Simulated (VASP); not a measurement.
# RbH3Pb (Pm-3m) in VASP: single point with PBEsol

Aim: the single point of RbH3Pb with PBEsol.

Program: VASP 6.6.1. These are calculated values, not measurements. Logs are shortened: lines on timing, memory, paths and dates and some standing lists are left out, and cuts for length are marked.

## Step 1: The crystal as given

The structure is cubic, space group Pm-3m (No. 221). The conventional cell has a = 5.025 Å, b = 5.025 Å, c = 5.025 Å, α = 90.00°, β = 90.00°, γ = 90.00°. Around Rb (site symmetry m-3m) lie 12 H at 3.55 Å. Around Pb (site symmetry m-3m) lie 6 H at 2.51 Å. H (site symmetry 4/mmm) is surrounded by 2 Pb at 2.51 Å.

The cell was built by a generator and needn't be a form met in nature.

## Step 2: Single point, PBEsol

INCAR

```
ALGO     = Normal         # electronic algorithm
EDIFF    = 1E-6           # SCF threshold, eV
ENCUT    = 520            # plane-wave cutoff, eV
GGA      = PS             # functional
ISIF     = 2              # what is computed and relaxed
ISMEAR   = 0              # smearing method
LASPH    = True           # aspherical terms in the spheres
LCHARG   = True           # write CHGCAR
LELF     = True           # ELF
LREAL    = False          # projectors in reciprocal space
LVHAR    = True         
LWAVE    = False          # write WAVECAR
NBANDS   = 21             # bands
NELM     = 100            # most SCF steps
PREC     = Accurate       # precision mode
SIGMA    = 0.1            # smearing width, eV
```

KPOINTS

```
k-points
0
Gamma
  4 4 4
```

POSCAR

```
RbH3Pb
1.0
    5.0246000000      0.0000000000      0.0000000000
    0.0000000000      5.0246000000      0.0000000000
    0.0000000000      0.0000000000      5.0246000000
Rb Pb H
1 1 3
Direct
    0.0000000000      0.0000000000      0.0000000000
    0.5000000000      0.5000000000      0.5000000000
    0.5000000000      0.5000000000      0.0000000000
    0.5000000000      0.0000000000      0.5000000000
    0.0000000000      0.5000000000      0.5000000000
```

Potentials or basis: VASP PAW PBE potentials, release 64 (Rb_sv, Pb_d, H).

The run is started by

```
$ cat potpaw_PBE.64/Rb_sv/POTCAR potpaw_PBE.64/Pb_d/POTCAR potpaw_PBE.64/H/POTCAR > POTCAR
$ mpirun -np 1 vasp_std > vasp.out
```

OUTCAR:

```text
EDIFF = 1E-6
   ENCUT = 520
   GGA = PS
   ISIF = 2
   ISMEAR = 0
   LASPH = True
   LREAL = False
   NELM = 100
   PREC = Accurate

 ion  position               nearest neighbor table
   1  0.000  0.000  0.000-   2 4.35   2 4.35   2 4.35   2 4.35   2 4.35   2 4.35   2 4.35   2 4.35

   2  0.500  0.500  0.500-   3 2.51   4 2.51   5 2.51   3 2.51   4 2.51   5 2.51   1 4.35   1 4.35
                             1 4.35   1 4.35   1 4.35   1 4.35   1 4.35   1 4.35
   3  0.500  0.500  0.000-   2 2.51   2 2.51
   4  0.500  0.000  0.500-   2 2.51   2 2.51
   5  0.000  0.500  0.500-   2 2.51   2 2.51

  LATTYP: Found a simple cubic cell.
 ALAT       =     5.0246000000

  Lattice vectors:

 A1 = (   5.0246000000,   0.0000000000,   0.0000000000)
 A2 = (   0.0000000000,   5.0246000000,   0.0000000000)
 A3 = (   0.0000000000,   0.0000000000,   5.0246000000)

Analysis of symmetry for initial positions (statically):
=====================================================================
 Subroutine PRICEL returns:
 Original cell was already a primitive cell.

 Routine SETGRP: Setting up the symmetry group for a
 simple cubic supercell.

 Subroutine GETGRP returns: Found 48 space group operations
 (whereof 48 operations were pure point group operations)
 out of a pool of 48 trial point group operations.

The static configuration has the point symmetry O_h .

Analysis of symmetry for dynamics (positions and initial velocities):
=====================================================================
 Subroutine PRICEL returns:
 Original cell was already a primitive cell.

 Routine SETGRP: Setting up the symmetry group for a
 simple cubic supercell.

 Subroutine GETGRP returns: Found 48 space group operations
 (whereof 48 operations were pure point group operations)
 out of a pool of 48 trial point group operations.

The dynamic configuration has the point symmetry O_h .

 Subroutine INISYM returns: Found 48 space group operations
 (whereof 48 operations are pure point group operations),
 and found     1 'primitive' translations

----------------------------------------------------------------------------------------

                                     Primitive cell
[... 79 lines left out ...]
   LASPH  =      T    aspherical Exc in radial PAW
   ENCUT  =  520.0 eV  38.22 Ry    6.18 a.u.   9.34  9.34  9.34*2*pi/ulx,y,z
   NELM   =    100;   NELMIN=  2; NELMDL= -5     # of ELM steps
   EDIFF  = 0.1E-05   stopping-criterion for ELM
   LREAL  =      F    real-space projection
   EDIFFG = 0.1E-04   stopping-criterion for IOM
   NSW    =      0    number of steps for IOM
   IBRION =     -1    ionic relax: 0-MD 1-quasi-New 2-CG
   NFREE  =      0    steps in history (QN), initial steepest desc. (CG)
   ISIF   =      2    stress and relaxation
   ISYM   =      2    0-nonsym 1-usesym 2-fastsym
   POTIM  = 0.5000    time-step for ionic-motion
   TEBEG  =    0.0;   TEEND  =   0.0 temperature during run
   PSTRESS=    0.0 pullay stress
   NELECT =      26.0000    total number of electrons
   NUPDOWN=      -1.0000    fix difference up-down
   EMIN   =  10.00;   EMAX   =-10.00  energy-range for DOS
   EFERMI =   0.00;   METHOD = LEGACY
   ISMEAR =     0;   SIGMA  =   0.10  broadening in eV -4-tet -1-fermi 0-gaus
   EFERMI_NEDOS =   21; number of points for ismear=-14 and -15
   IALGO  =     38    algorithm
   IMIX   =      4    mixing-type and parameters
     AMIX     =   0.40;   BMIX     =  1.00
     AMIX_MAG =   1.60;   BMIX_MAG =  1.00
  volume/ion in A,a.u.               =      25.37       171.21
  Fermi-wavevector in a.u.,A,eV,Ry     =   0.965231  1.824022 12.676144  0.931670
  Thomas-Fermi vector in A             =   2.094930
   LORBIT       =      0    0 simple, 1 ext, 2 COOP (PROOUT), +10 PAW based schemes
   GGA     = PS    functional components
   LHFCALC =     F    Hartree Fock is set to
   AEXX    =    0.0000 exact exchange contribution
   IVDW    =     0    specifies the selected vdW correction
   LEPSILON=     F    determine dielectric tensor
   LRPA    =     F    only Hartree local field effects (RPA)
 non-spin polarized calculation
 Gauss-broadening in eV      SIGMA  =   0.10
  energy-cutoff  :      520.00
  volume of cell :      126.85
 maximum number of plane-waves:      3450
 NGX is ok and might be reduce to    40
   NGX = 19   NGY = 19   NGZ = 19

 number of electron      26.0000007 magnetization

 Free energy of the ion-electron system (eV)
  ---------------------------------------------------
  ext. energy  EPLUGINS =         0.00000000
  ---------------------------------------------------
  free energy    TOTEN  =       -13.67887144 eV

  energy without entropy =      -13.67887144  energy(sigma->0) =      -13.67887144

 E-fermi :   0.9102     XC(G=0):  -7.2987

 val. band max:        0.4361119710   @ k =   0.5000   0.0000   0.0000
 cond. band min:       1.4308043087   @ k =   0.0000   0.0000   0.0000
 fundamental gap:      0.9946923377
 Fermi energy:         0.9101842321

 k-point     1 :       0.0000    0.0000    0.0000
  band No.  band energies     occupation
      1     -26.8515      2.00000
      2     -16.1514      2.00000
      3     -16.1514      2.00000
      4     -16.1514      2.00000
      5     -16.1509      2.00000
      6     -16.1509      2.00000
[... 229 lines left out ...]
     20       6.3678      0.00000
     21       7.8118      0.00000

------------------------ aborting loop because EDIFF is reached ----------------------------------------

  FORCE on cell =-STRESS in cart. coord.  units (eV):
  Direction    XX          YY          ZZ          XY          YZ          ZX
  --------------------------------------------------------------------------------------
  -------------------------------------------------------------------------------------
  Total       -3.2977720     -3.2977720     -3.2977720     -0.0000000     -0.0000000      0.0000000
  in kB      -41.6511246    -41.6511246    -41.6511246     -0.0000000     -0.0000000      0.0000000
  external PRESSURE =     -41.6511246 kB  Pullay stress =       0.0000000 kB

 VOLUME and BASIS-vectors are now :
 -----------------------------------------------------------------------------
  energy-cutoff  :      520.00
  volume of cell :      126.85
      direct lattice vectors                 reciprocal lattice vectors
     5.024600000  0.000000000  0.000000000     0.199020818  0.000000000  0.000000000
     0.000000000  5.024600000  0.000000000     0.000000000  0.199020818  0.000000000
     0.000000000  0.000000000  5.024600000     0.000000000  0.000000000  0.199020818

 POSITION                                       TOTAL-FORCE (eV/Angst)
 -----------------------------------------------------------------------------------
      0.00000      0.00000      0.00000         0.000000      0.000000      0.000000
      2.51230      2.51230      2.51230         0.000000      0.000000      0.000000
      2.51230      2.51230      0.00000         0.000000      0.000000      0.000000
      2.51230      0.00000      2.51230         0.000000      0.000000      0.000000
      0.00000      2.51230      2.51230         0.000000      0.000000      0.000000
 -----------------------------------------------------------------------------------
    total drift:                                0.000000      0.000000     -0.000000

  FREE ENERGIE OF THE ION-ELECTRON SYSTEM (eV)
  ---------------------------------------------------
  free  energy   TOTEN  =       -13.6788714358 eV

  energy  without entropy=      -13.6788714358  energy(sigma->0) =      -13.67887144
```

Run time: 15 s. Hardware: 1 thread of AMD EPYC 9R45 (Zen 5), shared host; peak memory 0.22 GiB.

What came out:

| Quantity | Value |
| --- | --- |
| Free energy | -13.6789 eV |
| Pressure | -4.2 GPa |
| Band gap on the k mesh | 0.99 eV, indirect (least direct gap 1.09 eV) |

Caveat: the PAW data sets were made with another functional, which shifts forces and pressure a little; spin-orbit coupling is left out, which as a rule narrows the gap of such compounds by several tenths of an eV.
